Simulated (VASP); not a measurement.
Here is a VASP 6.6.1 calculation.

File INCAR:

```
SYSTEM = SiCCl2
PREC = Accurate
ENCUT = 520
EDIFF = 1E-6
ISMEAR = 0
SIGMA = 0.02
LREAL = .FALSE.
LASPH = .TRUE.
NELM = 100
ALGO = Normal
ISIF = 2
LWAVE = .FALSE.
LCHARG = .TRUE.
LDIPOL = .TRUE.
IDIPOL = 3
DIPOL = 0.5 0.5 0.497
GGA = PE
IVDW = 12
LELF = .TRUE.
LVHAR = .TRUE.
LVACPOTAV = .TRUE.
NBANDS = 19
```

File KPOINTS:

```
Automatic mesh
0
G
  9 9 1
  0 0 0
```

The input POSCAR:

```
SiCCl2
1.0
    3.3040000000      0.0000000000      0.0000000000
   -1.6520000000      2.8613479341      0.0000000000
    0.0000000000      0.0000000000     32.0000000000
C Si Cl
1 1 2
Direct
    0.3333333333      0.6666666667      0.5072034934
    0.6666666667      0.3333333333      0.4904679315
    0.3333333333      0.6666666667      0.5631871210
    0.6666666667      0.3333333333      0.4280621210
```

Potentials or basis: VASP PAW PBE potentials, release 64 (C, Si, Cl).

Command:

```console
$ cat potpaw_PBE.64/C/POTCAR potpaw_PBE.64/Si/POTCAR potpaw_PBE.64/Cl/POTCAR > POTCAR
$ mpirun -np 1 vasp_std > vasp.out
```

(1) Predict the largest force.

(2) What does it give for the ionisation potential of the upper face?

Results:

(1) 0.963 eV/Å.

(2) 5.48 eV.

Cost: the PBE+D3(BJ) single point behind this (4 atoms in its input) took 97 s (wall time) on one MPI rank of Intel Xeon Platinum 8488C (Sapphire Rapids). The host was shared, so the time is rough.
